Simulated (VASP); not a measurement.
Output of a VASP run:

### OSZICAR
```
       N       E                     dE             d eps       ncg     rms          rms(c)
DAV:   1     0.133151877734E+03    0.13315E+03   -0.11598E+04  4032   0.119E+03
DAV:   2    -0.442659101249E+02   -0.17742E+03   -0.17296E+03  5384   0.301E+02
DAV:   3    -0.499919386429E+02   -0.57260E+01   -0.56561E+01  6600   0.542E+01
DAV:   4    -0.501106547108E+02   -0.11872E+00   -0.11859E+00  5880   0.604E+00
DAV:   5    -0.501126552505E+02   -0.20005E-02   -0.19999E-02  6066   0.697E-01    0.102E+01
DAV:   6    -0.455242899789E+02    0.45884E+01   -0.79280E+00  5340   0.155E+01    0.524E+00
DAV:   7    -0.447291175100E+02    0.79517E+00   -0.51182E+00  5504   0.109E+01    0.154E+00
DAV:   8    -0.447422741573E+02   -0.13157E-01   -0.75347E-01  5896   0.533E+00    0.749E-01
DAV:   9    -0.447251623746E+02    0.17112E-01   -0.91947E-02  5650   0.164E+00    0.162E-01
DAV:  10    -0.447261009841E+02   -0.93861E-03   -0.12076E-02  6726   0.564E-01    0.114E-01
DAV:  11    -0.447261514921E+02   -0.50508E-04   -0.14182E-03  5722   0.243E-01    0.360E-02
DAV:  12    -0.447261829206E+02   -0.31428E-04   -0.99624E-05  5902   0.689E-02    0.152E-02
DAV:  13    -0.447261857164E+02   -0.27958E-05   -0.30579E-05  5788   0.362E-02    0.380E-03
DAV:  14    -0.447261857551E+02   -0.38709E-07   -0.17813E-06  4718   0.907E-03
   1 F= -.44726186E+02 E0= -.44721990E+02  d E =-.839098E-02
```

OUTCAR:
```
------------------------ aborting loop because EDIFF is reached ----------------------------------------
  FORCE on cell =-STRESS in cart. coord.  units (eV):
  Direction    XX          YY          ZZ          XY          YZ          ZX
  --------------------------------------------------------------------------------------
  Total        0.7522025      1.6514619      0.6651097      0.1394073      0.8478610      0.0387370
  in kB       17.0033851     37.3309599     15.0346701      3.1512728     19.1657253      0.8756423
  external PRESSURE =      23.1230051 kB  Pullay stress =       0.0000000 kB
  volume of cell :       70.88
      direct lattice vectors                 reciprocal lattice vectors
     4.138440000  0.000000000  0.000000000     0.241636945  0.000000000  0.000000000
     0.000000000  4.138440000  0.000000000     0.000000000  0.241636945  0.000000000
     0.000000000  0.000000000  4.138440000     0.000000000  0.000000000  0.241636945
 POSITION                                       TOTAL-FORCE (eV/Angst)
 -----------------------------------------------------------------------------------
      0.10306      4.11781      0.02924        -0.141722      0.012689     -0.073263
      0.78877      2.04570      2.11381         0.733051      0.505222     -0.432350
      3.26640      2.07803      2.00053         0.839954      0.232100      1.075598
      2.10000      0.89077      2.03787        -0.854769     -2.388465      0.383201
      2.07210      3.30137      2.05320        -0.287112      1.004612      0.544119
      1.98221      2.10653      0.85306         0.673034     -0.498950     -0.886786
      2.10278      2.01355      3.32762        -0.962435      1.132792     -0.610519
 -----------------------------------------------------------------------------------
    total drift:                               -0.000007     -0.000038      0.000049
  FREE ENERGIE OF THE ION-ELECTRON SYSTEM (eV)
  ---------------------------------------------------
  free  energy   TOTEN  =       -44.7261857551 eV

  energy  without entropy=      -44.7177947775  energy(sigma->0) =      -44.72199027
```
(Selected blocks of OUTCAR.)

**POSCAR**
```
CaB6
1
    4.1384400000     0.0000000000     0.0000000000
    0.0000000000     4.1384400000     0.0000000000
    0.0000000000     0.0000000000     4.1384400000
Ca B
1 6
Direct
  0.0249030000  -0.0049840000   0.0070660000
  0.1905970000   0.4943170000   0.5107740000
  0.7892830000   0.5021280000   0.4834030000
  0.5074380000   0.2152440000   0.4924240000
  0.5006960000   0.7977330000   0.4961280000
  0.4789740000   0.5090160000   0.2061300000
  0.5081100000   0.4865470000   0.8040750000
```

Task: Write an INCAR and KPOINTS that could have produced this output.

Result: One answer among several that fit: the input of the run itself, PBE GGA, plane waves, VASP's PBE PAW potentials (set 64).

### INCAR
```
ALGO=Normal   ! blocked Davidson
LASPH=.True.
LREAL=.False.   ! projection in real space or not
SYSTEM=CaB6
ENCUT=400
LWAVE=.False.
LCHARG=.False.
ISMEAR=0   ! Gaussian
GGA=PE
PREC=Accurate
NELM=100
ISIF=2   ! forces and stress, cell fixed
EDIFF=1E-6
SIGMA=0.272   ! width (eV)
```

KPOINTS:
```
Automatic mesh
0
Gamma
6 6 6
0 0 0
```

POTCAR, in this order: Ca_sv B (PBE.64 set). Program: vasp_std.

At this cut-off the stress carries a Pulay error, which pulls relaxed volumes low.

The structure comes from a computed database's CaB6 entry; how it stands against other phases isn't given here. The cell was not relaxed at this level.
